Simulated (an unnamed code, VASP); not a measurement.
## Cross-check of Ti16N11O5 (random alloy of the rock-salt TiN-TiO line, x = 0.3125) between VASP and the unnamed code

One calculation is typed for both programs; each brings its own data sets. How far apart do they land? Of the first pair: The structure shown is the start of the unnamed-code relaxation below; VASP solves that cell, so the two are compared at the walk's first step.

Main program and level: unnamed code; plane waves, with VASP 6.6.1 beside it; PBE.

## (1) Set-up

The cell holds 64 atoms: 32 Ti, 22 N and 10 O. Cell: a = 8.519 Å, b = 8.519 Å, c = 8.519 Å, α = 90.0°, β = 90.0°, γ = 90.0°. It derives from TiN (rock-salt TiN-TiO), repeated 2×2×2. Rock-salt TiN-TiO: 64 atoms, 10 of 32 N sites given to O at random, cell and internal coordinates interpolated linearly between the end members (Vegard's rule); (so at first; earlier steps may have moved the atoms), displaced by a Gaussian of 0.02 A. Lattice constants are starting values near those of PBE.

As a file:

```xyz
64
Lattice="8.5188 0.0000 0.0000 0.0000 8.5188 0.0000 0.0000 0.0000 8.5188" Properties=species:S:1:pos:R:3 pbc="T T T"
Ti    0.0325    8.5065    8.5082
Ti    0.0349    2.1144    2.1361
Ti    2.1232    8.5111    2.1524
Ti    2.1305    2.1414    8.4968
Ti    0.0180    8.5051    4.2569
Ti    8.5050    2.1218    6.3754
Ti    2.1074    0.0047    6.4223
Ti    2.1148    2.1635    4.2604
Ti    0.0024    4.2717    0.0060
Ti    8.5146    6.4008    2.1465
Ti    2.1146    4.2844    2.1399
Ti    2.1524    6.4195    0.0437
Ti    0.0032    4.2769    4.2657
Ti    0.0046    6.4043    6.3847
Ti    2.1337    4.2618    6.3757
Ti    2.1536    6.3927    4.2519
Ti    4.2525    0.0009    8.5063
Ti    4.2675    2.1415    2.1078
Ti    6.3837    0.0007    2.1023
Ti    6.3961    2.1035    8.5180
Ti    4.2589    8.5033    4.2849
Ti    4.2919    2.1364    6.3651
Ti    6.3645    0.0110    6.4049
Ti    6.4051    2.1306    4.2556
Ti    4.2700    4.2621    0.0015
Ti    4.2532    6.3404    2.1505
Ti    6.3864    4.2570    2.1300
Ti    6.3940    6.3831    0.0099
Ti    4.3032    4.2215    4.2464
Ti    4.2602    6.3846    6.4157
Ti    6.3636    4.2657    6.3991
Ti    6.4003    6.3939    4.2650
N     2.1082    0.0173    8.4728
N     2.1247    2.1589    2.0885
N     8.4968    8.5154    2.1121
N     0.0229    2.1478    0.0101
N     2.1226    4.2366    8.5118
N     2.1484    6.3948    2.1474
N     8.4908    6.3602    8.5087
N     0.0076    4.2619    6.4117
N     8.5060    6.3975    4.2609
N     6.4031    8.5098    0.0244
N     6.3925    2.1445    2.1106
N     4.2657    0.0170    2.1125
N     4.2271    2.1521    0.0082
N     6.4064    2.1261    6.3770
N     4.2470    0.0104    6.3662
N     4.2573    2.1471    4.2744
N     6.4014    4.2641    0.0136
N     6.4328    6.3979    2.1276
N     4.2370    4.2491    2.1098
N     6.4071    4.3100    4.2544
N     6.3834    6.4027    6.3827
N     4.2579    6.4123    4.2668
O     2.1110    8.5134    4.2700
O     2.1128    2.1162    6.3888
O     0.0148    8.5149    6.3714
O     8.5060    2.1335    4.3014
O     8.5128    4.2692    2.1282
O     2.0892    4.2533    4.2759
O     2.1257    6.3928    6.3973
O     6.4284    8.4816    4.2841
O     4.2559    6.4088    0.0043
O     4.2853    4.2572    6.3767
```

## (2) the unnamed code: relaxation, PBE

The unnamed code runs on its default PAW (the set named soft_2) files.

The two programs are compared at the cell with which this relaxation starts, whose forces are those of its first step.

File input.yaml:

```yaml
crystal:
  lattice:
    - [8.51878, 0.0, 0.0]
    - [0.0, 8.51878, 0.0]
    - [0.0, 0.0, 8.51878]
  atoms:
    - { symbol: Ti, position: [0.00381, 0.99856, 0.99876] }
    - { symbol: "N", position: [0.24748, 0.00203, 0.9946] }
    - { symbol: Ti, position: [0.0041, 0.24821, 0.25075] }
    - { symbol: "N", position: [0.24941, 0.25343, 0.24516] }
    - { symbol: Ti, position: [0.24924, 0.9991, 0.25266] }
    - { symbol: "N", position: [0.99742, 0.9996, 0.24794] }
    - { symbol: Ti, position: [0.2501, 0.25137, 0.99742] }
    - { symbol: "N", position: [0.00269, 0.25212, 0.00118] }
    - { symbol: Ti, position: [0.00211, 0.99839, 0.49971] }
    - { symbol: O, position: [0.2478, 0.99937, 0.50125] }
    - { symbol: Ti, position: [0.99838, 0.24907, 0.74839] }
    - { symbol: O, position: [0.24802, 0.24842, 0.74997] }
    - { symbol: Ti, position: [0.24738, 0.00055, 0.7539] }
    - { symbol: O, position: [0.00174, 0.99955, 0.74792] }
    - { symbol: Ti, position: [0.24825, 0.25397, 0.50012] }
    - { symbol: O, position: [0.9985, 0.25045, 0.50493] }
    - { symbol: Ti, position: [0.00028, 0.50145, 0.0007] }
    - { symbol: "N", position: [0.24917, 0.49732, 0.99918] }
    - { symbol: Ti, position: [0.99951, 0.75138, 0.25197] }
    - { symbol: "N", position: [0.25219, 0.75067, 0.25208] }
    - { symbol: Ti, position: [0.24823, 0.50294, 0.2512] }
    - { symbol: O, position: [0.9993, 0.50115, 0.24982] }
    - { symbol: Ti, position: [0.25266, 0.75357, 0.00513] }
    - { symbol: "N", position: [0.99672, 0.74661, 0.99882] }
    - { symbol: Ti, position: [0.00038, 0.50206, 0.50074] }
    - { symbol: O, position: [0.24525, 0.49928, 0.50194] }
    - { symbol: Ti, position: [0.00054, 0.75179, 0.74948] }
    - { symbol: O, position: [0.24953, 0.75044, 0.75096] }
    - { symbol: Ti, position: [0.25047, 0.50028, 0.74843] }
    - { symbol: "N", position: [0.00089, 0.50029, 0.75265] }
    - { symbol: Ti, position: [0.25281, 0.75043, 0.49912] }
    - { symbol: "N", position: [0.9985, 0.75099, 0.50018] }
    - { symbol: Ti, position: [0.49919, 0.0001, 0.99854] }
    - { symbol: "N", position: [0.75164, 0.99895, 0.00287] }
    - { symbol: Ti, position: [0.50095, 0.25139, 0.24743] }
    - { symbol: "N", position: [0.7504, 0.25174, 0.24776] }
    - { symbol: Ti, position: [0.74937, 8.0e-05, 0.24678] }
    - { symbol: "N", position: [0.50074, 0.00199, 0.24798] }
    - { symbol: Ti, position: [0.75082, 0.24692, 0.99991] }
    - { symbol: "N", position: [0.49621, 0.25263, 0.00096] }
    - { symbol: Ti, position: [0.49994, 0.99818, 0.50299] }
    - { symbol: O, position: [0.75462, 0.99564, 0.5029] }
    - { symbol: Ti, position: [0.50382, 0.25079, 0.74718] }
    - { symbol: "N", position: [0.75203, 0.24958, 0.74858] }
    - { symbol: Ti, position: [0.74711, 0.00129, 0.75186] }
    - { symbol: "N", position: [0.49854, 0.00122, 0.74731] }
    - { symbol: Ti, position: [0.75188, 0.25011, 0.49956] }
    - { symbol: "N", position: [0.49976, 0.25204, 0.50176] }
    - { symbol: Ti, position: [0.50124, 0.50032, 0.00018] }
    - { symbol: "N", position: [0.75145, 0.50055, 0.0016] }
    - { symbol: Ti, position: [0.49927, 0.74428, 0.25244] }
    - { symbol: "N", position: [0.75513, 0.75104, 0.24976] }
    - { symbol: Ti, position: [0.74968, 0.49972, 0.25004] }
    - { symbol: "N", position: [0.49737, 0.49879, 0.24766] }
    - { symbol: Ti, position: [0.75058, 0.7493, 0.00116] }
    - { symbol: O, position: [0.49959, 0.75232, 0.0005] }
    - { symbol: Ti, position: [0.50514, 0.49555, 0.49848] }
    - { symbol: "N", position: [0.75212, 0.50594, 0.49942] }
    - { symbol: Ti, position: [0.5001, 0.74947, 0.75313] }
    - { symbol: "N", position: [0.74933, 0.7516, 0.74925] }
    - { symbol: Ti, position: [0.74701, 0.50074, 0.75118] }
    - { symbol: O, position: [0.50304, 0.49974, 0.74855] }
    - { symbol: Ti, position: [0.75132, 0.75057, 0.50066] }
    - { symbol: "N", position: [0.49983, 0.75272, 0.50087] }
kpoints:
  mp_grid: { grid: [2, 2, 2] }
hamiltonian:
  xc: pbe
scf:
  occupations: { method: fermi_dirac, width: 0.1 }
output:
  forces: true
relax:
  f_tol: 0.04
  max_steps: 150
  cell: {}
```

Run with:

```
> dft run input.yaml --threads 4 --pin off --max-ram 8192MiB --backend cpu --events-out ev --progress --plain --runs-dir out
```

Numbers of over 12 decimals in the logs are rounded to 6 here.

The program printed:

```text
Engine: dft, aarch64-unknown-linux-gnu
Pseudopotentials: kind: paw
Pseudopotential: Ti, paw, valence charge 12, recommended cutoff 420 eV (normal), Ti.paw
Pseudopotential: N, paw, valence charge 5, recommended cutoff 420 eV (normal), N.paw
Pseudopotential: O, paw, valence charge 6, recommended cutoff 420 eV (normal), O.paw
Functional definition: PBE
  parameter kappa = 0.804
  parameter beta = 0.066725
  exchange = pbe_x(kappa = kappa, mu = beta*pi^2/3)
  correlation = pbe_c(beta = beta)
Crystal: 64 atoms, lattice volume = 618.205 Å³
Basis set: ecut = 420 eV, 12053 PW (Γ), exchange–correlation on 120×120×120 points (8 copies of the dense FFT grid, shifted against one another)
Bands: 341, of which v1, the nominal top of the filled ones, is band 277 counted from 1 (276 counted from 0)
Symmetry: 1 space group operations
Space group: P1 (ITA 1), of the structure as read, at distance tolerance 8.5e-5 Å
k-points: 8
Non-local potential: Ti, projectors of the file, l = 0: 3, l = 1: 2, l = 2: 3, l = 3: 1
Non-local potential: N, projectors of the file, l = 0: 2, l = 1: 2, l = 2: 1
Non-local potential: O, projectors of the file, l = 0: 2, l = 1: 2, l = 2: 1
PAW form: soft (Blöchl's): semilocal exchange-correlation on the pseudo side does not see the compensation charge
PAW one-centre angular grid: Ti, 590 points (default); XC on 64 Gauss nodes
PAW one-centre angular grid: N, 110 points (default); XC on 64 Gauss nodes
PAW one-centre angular grid: O, 110 points (default); XC on 64 Gauss nodes
Initial density: superposition of atomic densities (neutral atoms: chi_scale 0, normalization atom), corrected by the library's trained network
Initial wavefunctions: pseudopotential atomic-orbital guess
Functional: x = pbe(κ = 0.804, μ = 0.219515), c = pbe(β = 0.066725)
SCF iter   1: F=—  HF=-94210.495808 eV  |F-HF|=—  |Δ(HF+E_count)|=         —  Δρ=4.91e-3  dr2=5.33e-1  ethr=1.77e-3  ⟨swp⟩=4.0  Hψ=9782  notcnv=0
preconditioner: auto → Kerker (q_TF=auto, 2.679 Å⁻¹)  [metal: Δε(μ)=0.059 eV  Ē_g=8.907 eV  σ=0.100 eV  W_gap=0.14  n_scr=202 (ndim 8)  ℏωp=25.8 eV  f_vac=0.000  D(μ)=21.48/eV (n_scr^D=170)]
SCF iter   2: F=—  HF=-94210.467502 eV  |F-HF|=—  |Δ(HF+E_count)|=   2.83e-2  Δρ=2.32e-3  dr2=1.86e-1  ethr=9.62e-5  ⟨swp⟩=1.1  Hψ=3145  notcnv=0
SCF iter   3: F=—  HF=-94210.456019 eV  |F-HF|=—  |Δ(HF+E_count)|=   1.15e-2  Δρ=6.54e-4  dr2=1.75e-2  ethr=3.36e-5  ⟨swp⟩=1.2  Hψ=2742  notcnv=0
SCF iter   4: F=—  HF=-94210.453680 eV  |F-HF|=—  |Δ(HF+E_count)|=   2.34e-3  Δρ=2.99e-4  dr2=1.03e-3  ethr=3.16e-6  ⟨swp⟩=2.0  Hψ=3361  notcnv=0
SCF iter   5: F=—  HF=-94210.453449 eV  |F-HF|=—  |Δ(HF+E_count)|=   2.30e-4  Δρ=7.98e-5  dr2=5.59e-5  ethr=1.86e-7  ⟨swp⟩=2.0  Hψ=3840  notcnv=0
SCF iter   6: F=—  HF=-94210.446972 eV  |F-HF|=—  |Δ(HF+E_count)|=   6.48e-3  Δρ=4.30e-5  dr2=8.86e-6  ethr=1.01e-8  ⟨swp⟩=2.8  Hψ=5207  notcnv=0
SCF iter   7: F=—  HF=-94210.446973 eV  |F-HF|=—  |Δ(HF+E_count)|=   6.40e-7  Δρ=1.16e-5  dr2=7.27e-7  ethr=1.60e-9  ⟨swp⟩=2.0  Hψ=3834  notcnv=0
SCF iter   8: F=-94210.446973 eV  HF=-94210.446973 eV  |F-HF|=6.76e-8  |Δ(HF+E_count)|=   1.21e-8  Δρ=2.82e-6  dr2=9.54e-8  ethr=1.81e-11  ⟨swp⟩=4.0  Hψ=8221  notcnv=0
SCF 1 converged in 8 iterations: F = -94210.446973 eV  dr2 = 9.54e-8
  greatest PAW one-centre occupation: 0.999 electrons in one spin orbital (limit 2), on the Ti atom at site 34 (counted from 0), in its partial waves of l = 0
relax step   1: F+E_penalty+E_count = -94210.44697265 eV  Δ(F+E_penalty+E_count) = +0.000e0 eV  max|allowed force component| = 1.509e0 eV/Å  Δτ_max = 0.0000 Å  P = -0.505 GPa  Ω = 618.205 Å³  (8 SCF iters, dr2 threshold 1.00e-7 eV, accepted)
Crystal: 64 atoms, lattice volume = 616.633 Å³
Basis set: ecut = 420 eV, 12047 PW (Γ), exchange–correlation on 120×120×120 points (8 copies of the dense FFT grid, shifted against one another)
Initial density: handed on by an earlier stage of this run
Initial wavefunctions: those handed on with the density
iter 1 solved again at ethr=9.34e-4 eV; its pass at ethr=3.10e-3 eV (dr2=5.17e0 eV) is discarded
SCF iter   1: F=—  HF=-94212.508066 eV  |F-HF|=—  |Δ(HF+E_count)|=         —  Δρ=1.53e-2  dr2=5.22e0  ethr=9.34e-4  ⟨swp⟩=1.1  Hψ=12283  notcnv=0
preconditioner: auto → Kerker (q_TF=auto, 2.680 Å⁻¹)  [metal: Δε(μ)=0.007 eV  Ē_g=8.941 eV  σ=0.100 eV  W_gap=0.02  n_scr=202 (ndim 8)  ℏωp=25.8 eV  f_vac=0.000  D(μ)=22.03/eV (n_scr^D=170)]
SCF iter   2: F=—  HF=-94212.249790 eV  |F-HF|=—  |Δ(HF+E_count)|=   2.58e-1  Δρ=7.45e-3  dr2=1.75e0  ethr=9.34e-4  ⟨swp⟩=2.9  Hψ=3087  notcnv=0
SCF iter   3: F=—  HF=-94212.098506 eV  |F-HF|=—  |Δ(HF+E_count)|=   1.51e-1  Δρ=2.15e-3  dr2=1.32e-1  ethr=3.16e-4  ⟨swp⟩=1.8  Hψ=2907  notcnv=0
SCF iter   4: F=—  HF=-94212.078229 eV  |F-HF|=—  |Δ(HF+E_count)|=   2.03e-2  Δρ=1.18e-3  dr2=1.37e-2  ethr=2.39e-5  ⟨swp⟩=2.1  Hψ=3662  notcnv=0
[...]
atom  12  O     -0.00038944     0.00042984    -0.00006859
  atom  13  Ti     0.00165827    -0.00038236    -0.00168145
  atom  14  O     -0.00210417    -0.00057996     0.00038893
  atom  15  Ti    -0.00110498     0.00235351     0.00073385
  atom  16  O      0.00046621     0.00023409    -0.00010445
  atom  17  Ti     0.00065929     0.00074923    -0.00113887
  atom  18  N     -0.00113331     0.00064535     0.00016720
  atom  19  Ti    -0.00163256     0.00219405     0.00025817
  atom  20  N     -0.00026089     0.00071090     0.00046754
  atom  21  Ti    -0.00012399    -0.00092200    -0.00067420
  atom  22  O     -0.00171836     0.00107790     0.00145131
  atom  23  Ti     0.00010837    -0.00117787    -0.00076400
  atom  24  N      0.00074297     0.00116164    -0.00054047
  atom  25  Ti    -0.00174405     0.00343956     0.00006484
  atom  26  O     -0.00031961    -0.00813938    -0.00015535
  atom  27  Ti     0.00036013    -0.00137219     0.00043858
  atom  28  O      0.00056297     0.00087396    -0.00170517
  atom  29  Ti     0.00056021     0.00097419    -0.00023690
  atom  30  N      0.00009552    -0.00108255    -0.00134244
  atom  31  Ti    -0.00217985     0.00281368     0.00107155
  atom  32  N      0.00277374    -0.00004596    -0.00063050
  atom  33  Ti    -0.00025527     0.00096360    -0.00008561
  atom  34  N      0.00220270     0.00164901     0.00172415
  atom  35  Ti    -0.00147754     0.00043996     0.00215394
[...]
atom  57  Ti    -0.00088179    -0.00026425    -0.00020837
  atom  58  N     -0.00031598     0.00145195     0.00033648
  atom  59  Ti     0.00033144    -0.00097456     0.00092645
  atom  60  N     -0.00002362    -0.00040916    -0.00289931
  atom  61  Ti     0.00146821     0.00069747     0.00026823
  atom  62  O      0.00001956    -0.00068293     0.00040685
  atom  63  Ti     0.00393410    -0.00047976    -0.00071118
  atom  64  N     -0.00337602    -0.00103536     0.00050031
  max |Σ_I F_I| component: 5.00e-5 eV/Å
--- Stress (GPa, compression-positive) ---
        0.005115       0.003342      -0.000005
        0.003342       0.008278       0.000410
       -0.000005       0.000410       0.000665
  P = ⅓ Tr σ = 0.0047 GPa (0.047 kbar)
--- Relaxed structure (7 steps of the walk, 7 accepted, 2 SCFs on fresh bases) ---
  F+E_penalty+E_count = -94213.18177667 eV   max|allowed force component| = 8.139e-3 eV/Å   (the final SCF, on the basis selected at the relaxed cell)
  cell:  # Å, volume = 622.3808 Å³
    - [8.539448, -0.00358292, -0.017345]
    - [-0.00358292, 8.532323, 0.006299]
    - [-0.017345, 0.006299, 8.542032]
  atoms:
    - { symbol: Ti, position: [0.000148943, 1.001041, 1.009259] }
    - { symbol: N, position: [0.250706, -0.0010557, 0.999351] }
    - { symbol: Ti, position: [-0.00236186, 0.240569, 0.239683] }
    - { symbol: N, position: [0.248441, 0.251198, 0.251611] }
    - { symbol: Ti, position: [0.253080, 0.999729, 0.240220] }
    - { symbol: N, position: [1.000138, 1.000796, 0.251420] }
    - { symbol: Ti, position: [0.248546, 0.251153, 1.011129] }
    - { symbol: N, position: [9.482867238492714e-5, 0.249692, -0.000110623] }
    - { symbol: Ti, position: [0.000613296, 0.986162, 0.490050] }
    - { symbol: O, position: [0.247262, 1.002062, 0.503079] }
    - { symbol: Ti, position: [0.989261, 0.257513, 0.761877] }
    - { symbol: O, position: [0.247882, 0.250567, 0.746234] }
    - { symbol: Ti, position: [0.261431, 0.000359778, 0.762021] }
    - { symbol: O, position: [0.00238279, 1.002161, 0.745938] }
    - { symbol: Ti, position: [0.264942, 0.250229, 0.487900] }
    - { symbol: O, position: [1.004855, 0.249038, 0.503178] }
    - { symbol: Ti, position: [-0.000186559, 0.499084, -0.00566992] }
    - { symbol: N, position: [0.251414, 0.501415, 1.000103] }
    - { symbol: Ti, position: [0.997729, 0.759244, 0.251428] }
    - { symbol: N, position: [0.249164, 0.748693, 0.249448] }
    - { symbol: Ti, position: [0.261122, 0.500782, 0.238958] }
    - { symbol: O, position: [1.002266, 0.497940, 0.254211] }
    - { symbol: Ti, position: [0.237702, 0.749231, 0.011325] }
    - { symbol: N, position: [1.000240, 0.750362, 0.999885] }
    - { symbol: Ti, position: [-0.00751998, 0.512940, 0.507614] }
    - { symbol: O, position: [0.248635, 0.498112, 0.501812] }
    - { symbol: Ti, position: [-0.010749, 0.743450, 0.749435] }
    - { symbol: O, position: [0.252472, 0.750569, 0.750900] }
    - { symbol: Ti, position: [0.240107, 0.500449, 0.762317] }
    - { symbol: N, position: [-0.000344199, 0.499535, 0.749813] }
    - { symbol: Ti, position: [0.248644, 0.749657, 0.487583] }
    - { symbol: N, position: [1.000559, 0.749826, 0.501277] }
    - { symbol: Ti, position: [0.499261, 0.011480, 1.001201] }
    - { symbol: N, position: [0.748738, 0.998907, -8.042142694677319e-5] }
    - { symbol: Ti, position: [0.503124, 0.247129, 0.250133] }
    - { symbol: N, position: [0.752757, 0.249868, 0.252915] }
    - { symbol: Ti, position: [0.747990, -0.00103448, 0.238114] }
    - { symbol: N, position: [0.500493, -0.00028006, 0.249751] }
    - { symbol: Ti, position: [0.750831, 0.253381, 1.001774] }
    - { symbol: N, position: [0.498894, 0.250983, -0.00166982] }
    - { symbol: Ti, position: [0.500591, 1.002199, 0.498393] }
    - { symbol: O, position: [0.754416, 1.002920, 0.501706] }
    - { symbol: Ti, position: [0.510669, 0.240337, 0.749394] }
    - { symbol: N, position: [0.751132, 0.249075, 0.748535] }
    - { symbol: Ti, position: [0.740475, -0.000159055, 0.763862] }
    - { symbol: N, position: [0.501200, -0.000575691, 0.750877] }
    - { symbol: Ti, position: [0.737458, 0.260297, 0.499283] }
    - { symbol: N, position: [0.500476, 0.253050, 0.501103] }
    - { symbol: Ti, position: [0.500364, 0.488993, 0.0079026] }
    - { symbol: N, position: [0.748430, 0.501212, -3.573468038033751e-5] }
    - { symbol: Ti, position: [0.501800, 0.753633, 0.260168] }
    - { symbol: N, position: [0.750037, 0.750344, 0.249856] }
    - { symbol: Ti, position: [0.740566, 0.501709, 0.247313] }
    - { symbol: N, position: [0.500416, 0.501340, 0.248605] }
    - { symbol: Ti, position: [0.761136, 0.747275, 0.00146002] }
    - { symbol: O, position: [0.497496, 0.748372, -0.00490738] }
    - { symbol: Ti, position: [0.509214, 0.500539, 0.490504] }
    - { symbol: N, position: [0.751253, 0.499555, 0.499646] }
    - { symbol: Ti, position: [0.511144, 0.760579, 0.737885] }
    - { symbol: N, position: [0.749258, 0.752034, 0.749173] }
    - { symbol: Ti, position: [0.758173, 0.500315, 0.752070] }
    - { symbol: O, position: [0.495534, 0.502333, 0.749346] }
    - { symbol: Ti, position: [0.750987, 0.740965, 0.498159] }
    - { symbol: N, position: [0.499090, 0.750865, 0.500599] }
```

The job ended after 6 min (4 threads of Arm Neoverse V2, shared host; peak memory 4.9 GiB).

In the SCF lines HF is the Harris–Foulkes energy and dr2 the Hartree energy of the density residual, in eV; the loop may stop once dr2 is under the threshold and the program's other checks hold. Hψ counts applications of the Hamiltonian.

(Continued in part 2 of 2.)

[Lines on the potential files, build, host, timing and source positions are cut from VASP's logs without a mark.]

[Logs are printed without paths, hosts, clocks, repeated set-up lines and the standing remarks that a program may print on its own settings, such as how far it seeks lower states.]

[Hosts, paths, dates, database ids (printed as entryN), source tags and the programs' standing remarks are cut or masked in the printed files.]

[VASP runs that did not converge can be left out without a line of their own.]
